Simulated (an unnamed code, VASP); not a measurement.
## BiSb in two plane-wave programs

One calculation is typed for both programs; each brings its own data sets. How far apart do they land? The cell is generated by rule, not measured, and may not be a known phase. The cell is taken from a series of runs on this material, whose earlier steps may have relaxed, scaled, displaced or heated it; both programs get it as it stands.

Program: the unnamed code. Level of theory: plane waves, with VASP 6.6.1 beside it; PBEsol. Results are calculated unless marked as measured.

The structure was built from a prototype and need not be the compound's stable phase.

**1. Set-up**

Symmetry: P6_3/mmc, No. 194, hexagonal system. The conventional cell has a = 5.302 Å, b = 5.302 Å, c = 6.387 Å, α = 90.00°, β = 90.00°, γ = 120.00°. Nearest to Sb lie 5 Bi at 3.06 to 3.19 Å. Bi has 5 Sb at 3.06 to 3.19 Å nearest. Farther neighbours are not listed.

**2. The unnamed code: zone-centre phonons, PBEsol**

The unnamed code runs on its default PAW (the set named soft_2) files.

Second derivatives magnify differences that forces hide, and they need a tight electronic threshold.

File input.yaml:

```yaml
crystal:
  lattice:
    - [5.3022114405, -3.0985e-06, 0.0]
    - [-2.6511030369, 4.591851353, 0.0]
    - [0.0, 0.0, 6.3872449369]
  atoms:
    - { symbol: Sb, position: [0.3333333333, 0.6666666667, 0.25] }
    - { symbol: Sb, position: [0.6666666667, 0.3333333333, 0.75] }
    - { symbol: Bi, position: [0.6666666667, 0.3333333333, 0.25] }
    - { symbol: Bi, position: [0.3333333333, 0.6666666667, 0.75] }
kpoints:
  mp_grid: { grid: [10, 10, 6] }
hamiltonian:
  xc: pbesol
scf:
  occupations: { method: methfessel_paxton, width: 0.15 }
output:
  eigenvalues: true
phonons:
  method: dfpt
```

The run is started by

```sh
$ dft run input.yaml --threads 4 --pin off --max-ram 7168MiB --backend cpu --events-out ev --progress --plain --runs-dir out
```

Numbers of over 12 decimals in the logs are rounded to 6 here.

Log:

```text
Engine: dft, aarch64-unknown-linux-gnu
Pseudopotentials: kind: paw
Pseudopotential: Sb, paw, valence charge 15, recommended cutoff 420 eV (normal), Sb.paw
Pseudopotential: Bi, paw, valence charge 15, recommended cutoff 420 eV (normal), Bi.paw
Functional definition: PBEsol
  exchange = pbesol_x
  correlation = pbesol_c
Crystal: 4 atoms, lattice volume = 155.510 Å³
Basis set: ecut = 420 eV, 3039 PW (Γ), exchange–correlation on 72×72×96 points (8 copies of the dense FFT grid, shifted against one another)
Bands: 36, of which v1, the nominal top of the filled ones, is band 30 counted from 1 (29 counted from 0)
Symmetry: 24 space group operations
k-points: 172 of 600 (irreducible under 2 space group operations, time reversal used)
Non-local potential: Sb, projectors of the file, l = 0: 2, l = 1: 2, l = 2: 2, l = 3: 2
Non-local potential: Bi, projectors of the file, l = 0: 2, l = 1: 2, l = 2: 2, l = 3: 2
PAW form: soft (Blöchl's): semilocal exchange-correlation on the pseudo side does not see the compensation charge
PAW frozen core: Sb, regenerated for the run's functional, and the local potential with it (the file was generated under x = pbe(κ = 0.804, μ = 0.219515), c = pbe(β = 0.066725))
PAW frozen core: Bi, regenerated for the run's functional, and the local potential with it (the file was generated under x = pbe(κ = 0.804, μ = 0.219515), c = pbe(β = 0.066725))
PAW one-centre angular grid: Sb, 590 points (default); XC on 64 Gauss nodes
PAW one-centre angular grid: Bi, 590 points (default); XC on 64 Gauss nodes
Initial density: superposition of atomic densities (neutral atoms: chi_scale 0, normalization atom), corrected by the library's trained network
Initial wavefunctions: pseudopotential atomic-orbital guess
Functional: x = pbesol(κ = 0.804, μ = 0.123457), c = pbesol(β = 0.046)
SCF iter   1: F=—  HF=-37299.462744 eV  |F-HF|=—  |Δ(HF+E_count)|=         —  Δρ=2.05e-3  dr2=5.62e-3  ethr=1.77e-3  ⟨swp⟩=6.7  Hψ=25970  notcnv=0
preconditioner: auto → LDOS  [metal: Δε(μ)=0.021 eV  Ē_g=7.785 eV  σ=0.150 eV  W_gap=0.12  n_scr=22 (ndim 8)  ℏωp=13.3 eV  f_vac=0.129  D(μ)=2.32/eV (n_scr^D=8)  β→1.0]
SCF iter   2: F=—  HF=-37299.460516 eV  |F-HF|=—  |Δ(HF+E_count)|=   2.23e-3  S|Δr|=    0.00e0  Δρ=6.09e-4  dr2=7.21e-4  ethr=9.37e-6  ⟨swp⟩=2.0  Hψ=12797  notcnv=0
SCF iter   3: F=—  HF=-37299.460301 eV  |F-HF|=—  |Δ(HF+E_count)|=   2.15e-4  S|Δr|=    0.00e0  Δρ=2.65e-4  dr2=1.02e-4  ethr=1.20e-6  ⟨swp⟩=2.0  Hψ=11221  notcnv=0
SCF iter   4: F=—  HF=-37299.460289 eV  |F-HF|=—  |Δ(HF+E_count)|=   1.25e-5  S|Δr|=    0.00e0  Δρ=6.89e-5  dr2=2.02e-5  ethr=1.70e-7  ⟨swp⟩=2.0  Hψ=11225  notcnv=0
SCF iter   5: F=—  HF=-37299.460282 eV  |F-HF|=—  |Δ(HF+E_count)|=   6.68e-6  S|Δr|=    0.00e0  Δρ=2.28e-5  dr2=1.66e-6  ethr=3.37e-8  ⟨swp⟩=2.0  Hψ=7085  notcnv=0
SCF iter   6: F=—  HF=-37299.460287 eV  |F-HF|=—  |Δ(HF+E_count)|=   5.55e-6  S|Δr|=    0.00e0  Δρ=1.71e-6  dr2=1.23e-8  ethr=2.77e-9  ⟨swp⟩=3.0  Hψ=11977  notcnv=0
SCF iter   7: F=—  HF=-37299.460287 eV  |F-HF|=—  |Δ(HF+E_count)|=   1.14e-8  S|Δr|=    0.00e0  Δρ=4.28e-7  dr2=3.28e-10  ethr=2.05e-11  ⟨swp⟩=2.0  Hψ=7871  notcnv=0
SCF iter   8: F=—  HF=-37299.460287 eV  |F-HF|=—  |Δ(HF+E_count)|=  7.86e-10  S|Δr|=    0.00e0  Δρ=1.10e-7  dr2=1.49e-11  ethr=1.00e-12  ⟨swp⟩=2.1  Hψ=9598  notcnv=0
SCF iter   9: F=-37299.460287 eV  HF=-37299.460287 eV  |F-HF|=1.46e-11  |Δ(HF+E_count)|=  1.46e-11  S|Δr|=    0.00e0  Δρ=4.33e-8  dr2=3.78e-12  ethr=1.00e-12  ⟨swp⟩=9.5  Hψ=32591  notcnv=0
SCF 1 converged in 9 iterations: F = -37299.460287 eV  dr2 = 3.78e-12
  greatest PAW one-centre occupation: 0.996 electrons in one spin orbital (limit 2), on the Sb atom at site 1 (counted from 0), in its partial waves of l = 2
DFPT response loops at Γ: preconditioner auto → Kerker (q_TF=auto, 2.328 Å⁻¹) (partly filled bands, converged f_vac=0.137); β = 1.00, the filter's whole step (`scf.mixing.beta` (0.50) is not read by the response loops under this deck's `scf.mixing.preconditioner`; to damp them name `kerker` or `kerker_dos`, under which they read `scf.mixing.beta`, and type it under 1.00, their step now; both keys bind the ground state too); Broyden in place of MSR1
SCF converged after 9 iterations
Stability not checked: this state was not tested for a lower state beside it, because cold or Methfessel-Paxton smearing, or corrected tetrahedra, fill the levels in a way that the test cannot read (fill_not_monotonic; see scf.lower_state_search)
Free energy (F): -37299.460287 eV
Harris-Foulkes:  -37299.460287 eV  (|F-HF|=1.46e-11)
Internal energy: -37299.458801 eV  (E = F + TS)
E sigma→0 (E₀):  -37299.459916 eV
Entropy (-TS):   -0.001486 eV (-0.372 meV/atom)
Fermi energy:    7.715199 eV
--- Per-component energies (eV) ---
  E_band       = -689.900318
  E_kinetic    = 1019.508353
  E_local      = -7338.214015  (includes V_loc(G=0)·N_el)
  E_nonlocal   = 1851.538652
  E_hartree    = 2909.686361
  E_xc         = -574.877543
  E_vxc        = -480.553563  (∫ρ·V_xc dr)
  E_paw        = -30017.504543  (= ΣΔE_a)
  E_vpaw       = -1561.551460  (= ΣTr[D̂ρ^β])
  E_aug_tail   = -0.000923  (compensation charges beyond the density's cutoff)
  E_ewald      = -5150.438361
  E_core_change = 0.843218  (= ΣΔE_core)
  E_smearing   = -0.001486  (= −TS)
  E_closure    = -0.000000  (closes the sum)
  Σ components = -37299.460287   (vs F -37299.460287, Δ=0.00e0)
--- Band table (eV; the first three rows and the last of 172) ---
  k-point 0: bands = [... 26 lower, 4.1825, 5.9695, 5.9931, 5.9931, 7.7515, 7.7515, 9.9051, 9.9051, ... 2 higher]
  k-point 1: bands = [... 26 lower, 4.2728, 5.8196, 5.8196, 6.4923, 7.8467, 7.8467, 9.6573, 9.6573, ... 2 higher]
  k-point 2: bands = [... 26 lower, 4.5342, 5.4052, 5.4052, 7.6113, 7.9651, 8.1267, 8.1267, 9.1223, ... 2 higher]
  k-point 171: bands = [... 26 lower, 4.7956, 4.9549, 6.0170, 7.6473, 8.1150, 9.7984, 10.6166, 10.9599, ... 2 higher]
--- Phonons (Γ-DFPT): 4 representative perturbations + reference, on 172 of 600 k-points (Σ response iterations 12) ---
  k mesh reduced under 2 symmetry operations, with k and −k counted as one. Each operation leaves every solved perturbation unchanged. A smaller set is not used because it would not reduce the number of displacements times k-points to solve
  ASR residual: 8.202e-5 → 0.000e0 eV/Å²; symmetrization residual: 1.798e-4 eV/Å²
  ASR residual per site (eV/Å²): 5.40e-5 5.40e-5 8.20e-5 8.20e-5
  Γ frequencies (cm⁻¹): -81.09 -16.71 -16.71 0.00 0.00 0.00 40.13 94.64 94.64 100.04 118.57 118.57
  non-analytic LO–TO correction: not included (Born effective charges unavailable; polar crystals: no LO–TO splitting at Γ)
```

It took 2.1 min on 4 threads of Arm Neoverse V2, shared host.

In the SCF lines HF is the Harris–Foulkes energy and dr2 the Hartree energy of the density residual, in eV; the loop may stop once dr2 is under the threshold and the program's other checks hold. Hψ counts applications of the Hamiltonian.

(Part 1 of 2 ends here.)

[Lines on the potential files, build, host, timing and source positions are cut from VASP's logs without a mark.]

[Logs are printed without paths, hosts, clocks, repeated set-up lines and the standing remarks that a program may print on its own settings, such as how far it seeks lower states.]

[Hosts, paths, dates, database ids (printed as entryN), source tags and the programs' standing remarks are cut or masked in the printed files.]

[VASP runs that did not converge can be left out without a line of their own.]
